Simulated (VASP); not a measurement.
# SiH8N2F6 (Fm-3m) in VASP: further runs, part 2 of 4

VASP 6.6.1.

## Step 3: Phonons, PBE

This run uses another cell than the first one, of 8.50 Å³/atom, 1.184 times its volume.

The input, POSCAR:

```
SiH8N2F6
1.0
    0.0000000000      4.1642680000      4.1642680000
    4.1642680000      0.0000000000      4.1642680000
    4.1642680000      4.1642680000      0.0000000000
Si F N H
1 6 2 8
Direct
    0.0000000000      0.0000000000      0.0000000000
    0.7927860000      0.2072140000      0.2072140000
    0.2072140000      0.7927860000      0.7927860000
    0.2072140000      0.7927860000      0.2072140000
    0.7927860000      0.2072140000      0.7927860000
    0.2072140000      0.2072140000      0.7927860000
    0.7927860000      0.7927860000      0.2072140000
    0.2500000000      0.2500000000      0.2500000000
    0.7500000000      0.7500000000      0.7500000000
    0.3211910000      0.3211910000      0.3211910000
    0.6788090000      0.6788090000      0.6788090000
    0.0364270000      0.3211910000      0.3211910000
    0.9635730000      0.6788090000      0.6788090000
    0.3211910000      0.0364270000      0.3211910000
    0.6788090000      0.9635730000      0.6788090000
    0.3211910000      0.3211910000      0.0364270000
    0.6788090000      0.6788090000      0.9635730000
```

The input, INCAR.step1:

```
  ALGO = Fast
  EDIFF = 1E-8
  EDIFFG = -0.002
  ENCUT = 600
  GGA = PE
  IBRION = 2
  ISIF = 3
  ISMEAR = 0
  LASPH = T
  LCHARG = F
  LREAL = F
  LWAVE = F
  NELM = 100
  NSW = 40
  PREC = Accurate
  SIGMA = 0.05
```

The input, INCAR.step2:

```
  ALGO = Fast
  EDIFF = 1E-8
  ENCUT = 600
  GGA = PE
  IBRION = 8
  ISIF = 2
  ISMEAR = 0
  LASPH = T
  LCHARG = F
  LREAL = F
  LWAVE = F
  NELM = 100
  NSW = 1
  PREC = Accurate
  SIGMA = 0.05
```

The input, KPOINTS:

```
k-points
0
Gamma
  4 4 4
```

Potentials or basis: VASP PAW PBE potentials, release 64 (Si, F, N, H).

Launch:

```sh
> cat potpaw_PBE.64/Si/POTCAR potpaw_PBE.64/F/POTCAR potpaw_PBE.64/N/POTCAR potpaw_PBE.64/H/POTCAR > POTCAR
> cp INCAR.step1 INCAR
> mpirun -np 1 vasp_std > vasp.out
> cp CONTCAR POSCAR
> cp INCAR.step2 INCAR
> mpirun -np 1 vasp_std > vasp.out
```

OUTCAR:

```text
EDIFF = 1E-8
   ENCUT = 600
   GGA = PE
   IBRION = 8
   ISIF = 2
   ISMEAR = 0
   LASPH = T
   LREAL = F
   NELM = 100
   NSW = 1
   PREC = Accurate

 ion  position               nearest neighbor table
   1  0.000  0.000  0.000-   2 1.73   3 1.73   4 1.73   5 1.73   6 1.73   7 1.73
   2  0.793  0.207  0.207-   1 1.73
   3  0.207  0.793  0.793-   1 1.73
   4  0.207  0.793  0.207-   1 1.73
[... 711 lines left out ...]
 17X     0.378133   -0.642788    0.642788   -0.328736    0.179487   -0.179487    0.140948    0.039878   -0.039878   -0.032332    0.371027    0.018202   -0.096056    0.057795   -0.127361   -0.096056    0.127361   -0.057795   -0.032332   -0.018202   -0.371027    0.006015   -0.025396    0.025396   15.897368   10.752767  -10.752767   -0.060304    0.052465   -0.011307    1.120751    0.929974   -1.204421   -0.060304    0.011307   -0.052465    1.120751    1.204421   -0.929974    0.182063   -0.009753    0.009753   -1.556137   -1.206552    1.206552    0.024435   -0.031110    0.031110  -16.608206  -11.792682   11.792682
 17Y    -0.642788    0.378133    0.642788    0.371027   -0.032332    0.018202    0.057795   -0.096056   -0.127361    0.179487   -0.328736   -0.179487    0.039878    0.140948   -0.039878    0.127361   -0.096056   -0.057795   -0.018202   -0.032332   -0.371027   -0.025396    0.006015    0.025396   10.752767   15.897368  -10.752767    0.052465   -0.060304   -0.011307    0.929974    1.120751   -1.204421   -0.009753    0.182063    0.009753   -1.206552   -1.556137    1.206552    0.011307   -0.060304   -0.052465    1.204421    1.120751   -0.929974   -0.031110    0.024435    0.031110  -11.792682  -16.608206   11.792682
 17Z     0.642788    0.642788    0.378133   -0.371027    0.018202   -0.032332   -0.057795   -0.127361   -0.096056    0.018202   -0.371027   -0.032332   -0.127361   -0.057795   -0.096056   -0.039878   -0.039878    0.140948   -0.179487   -0.179487   -0.328736    0.025396    0.025396    0.006015  -10.752767  -10.752767   15.897368    0.009753    0.009753    0.182063    1.206552    1.206552   -1.556137   -0.052465   -0.011307   -0.060304   -0.929974   -1.204421    1.120751   -0.011307   -0.052465   -0.060304   -1.204421   -0.929974    1.120751    0.031110    0.031110    0.024435   11.792682   11.792682  -16.608206

 Eigenvectors and eigenvalues of the dynamical matrix
   1 f  =  103.101115 THz   647.803413 2PiTHz 3439.083025 cm-1   426.391760 meV
   2 f  =  103.101115 THz   647.803413 2PiTHz 3439.083025 cm-1   426.391760 meV
   3 f  =  103.101115 THz   647.803413 2PiTHz 3439.083025 cm-1   426.391760 meV
   4 f  =  102.838353 THz   646.152428 2PiTHz 3430.318215 cm-1   425.305062 meV
   5 f  =  102.838353 THz   646.152428 2PiTHz 3430.318215 cm-1   425.305062 meV
   6 f  =  102.838353 THz   646.152428 2PiTHz 3430.318215 cm-1   425.305062 meV
[... 34 lines left out ...]
  41 f  =    3.376319 THz    21.214039 2PiTHz  112.621885 cm-1    13.963328 meV
  42 f  =    3.376319 THz    21.214039 2PiTHz  112.621885 cm-1    13.963328 meV
  43 f/i=    0.049357 THz     0.310121 2PiTHz    1.646382 cm-1     0.204125 meV
  44 f/i=    0.049357 THz     0.310121 2PiTHz    1.646382 cm-1     0.204125 meV
  45 f/i=    0.049357 THz     0.310121 2PiTHz    1.646382 cm-1     0.204125 meV

 ELASTIC MODULI CONTR FROM IONIC RELAXATION (kBar)
 Direction    XX          YY          ZZ          XY          YZ          ZX
 --------------------------------------------------------------------------------
 XX       -1582.3830   -507.5133   -507.5133     -0.0000     -0.0000      0.0000
 YY        -507.5133  -1582.3830   -507.5133     -0.0000     -0.0000     -0.0000
 ZZ        -507.5133   -507.5133  -1582.3830     -0.0000     -0.0000     -0.0000
 XY          -0.0000     -0.0000     -0.0000   -765.4707      0.0000      0.0000
 YZ          -0.0000     -0.0000     -0.0000      0.0000   -765.4707      0.0000
 ZX           0.0000     -0.0000     -0.0000      0.0000      0.0000   -765.4707
 --------------------------------------------------------------------------------
```

OUTCAR.step1:

```text
EDIFF = 1E-8
   EDIFFG = -0.002
   ENCUT = 600
   GGA = PE
   IBRION = 2
   ISIF = 3
   ISMEAR = 0
   LASPH = T
   LREAL = F
   NELM = 100
   NSW = 40
   PREC = Accurate

 ion  position               nearest neighbor table
[... 335 lines left out ...]
 Fermi energy:        -1.8982427094

 k-point     1 :       0.0000    0.0000    0.0000
  band No.  band energies     occupation
      1     -23.7520      2.00000
      2     -22.5655      2.00000
      3     -22.5655      2.00000
      4     -22.5655      2.00000
      5     -22.0813      2.00000
      6     -22.0813      2.00000
[... 385 lines left out ...]
  FREE ENERGIE OF THE ION-ELECTRON SYSTEM (eV)
  ---------------------------------------------------
  free  energy   TOTEN  =       -87.4044565030 eV

  energy  without entropy=      -87.4044565030  energy(sigma->0) =      -87.40445650

 reached required accuracy - stopping structural energy minimisation
```

OSZICAR.step1:

```text
N       E                     dE             d eps       ncg     rms          rms(c)
DAV:   1     0.432197897501E+03    0.43220E+03   -0.38009E+04   656   0.163E+03
DAV:   2    -0.651077173422E+02   -0.49731E+03   -0.48507E+03   835   0.361E+02
DAV:   3    -0.934952593728E+02   -0.28388E+02   -0.28284E+02   800   0.918E+01
[... 26 lines left out ...]
DAV:   1    -0.874044568558E+02   -0.14580E-05   -0.38233E-05   751   0.389E-02    0.483E-03
RMM:   2    -0.874044565603E+02    0.29556E-06   -0.12582E-06   656   0.770E-03    0.170E-03
RMM:   3    -0.874044565164E+02    0.43829E-07   -0.27386E-07   656   0.269E-03    0.604E-04
RMM:   4    -0.874044565029E+02    0.13575E-07   -0.23074E-08   437   0.100E-03    0.293E-04
RMM:   5    -0.874044565030E+02   -0.97316E-10   -0.39410E-09   395   0.413E-04
   3 F= -.87404457E+02 E0= -.87404457E+02  d E =-.208754E-05
```

It took 24 min on 1 thread of Intel Xeon 6975P-C (Granite Rapids), shared host; peak memory 0.74 GiB.

Results:

- Highest phonon frequency at Γ, LO-TO splitting left out: 3439 cm⁻¹
- Most unstable mode: 196i cm⁻¹

Phonon frequencies in cm⁻¹ (negative: imaginary):
| q point | frequencies |
| --- | --- |
| (0.000, 0.000, 0.000) | -196 -196 -196 -102 -102 -102 -2 -2 -2 113 113 113 167 167 167 183 183 183 260 260 260 377 377 377 430 430 445 445 445 601 663 663 663 1400 1400 1400 1422 1422 1422 1624 1624 1689 1689 3332 3348 3430 3430 3430 3439 3439 3439 |

Caveat: some modes are imaginary.

(Continued in part 3 of 4.)
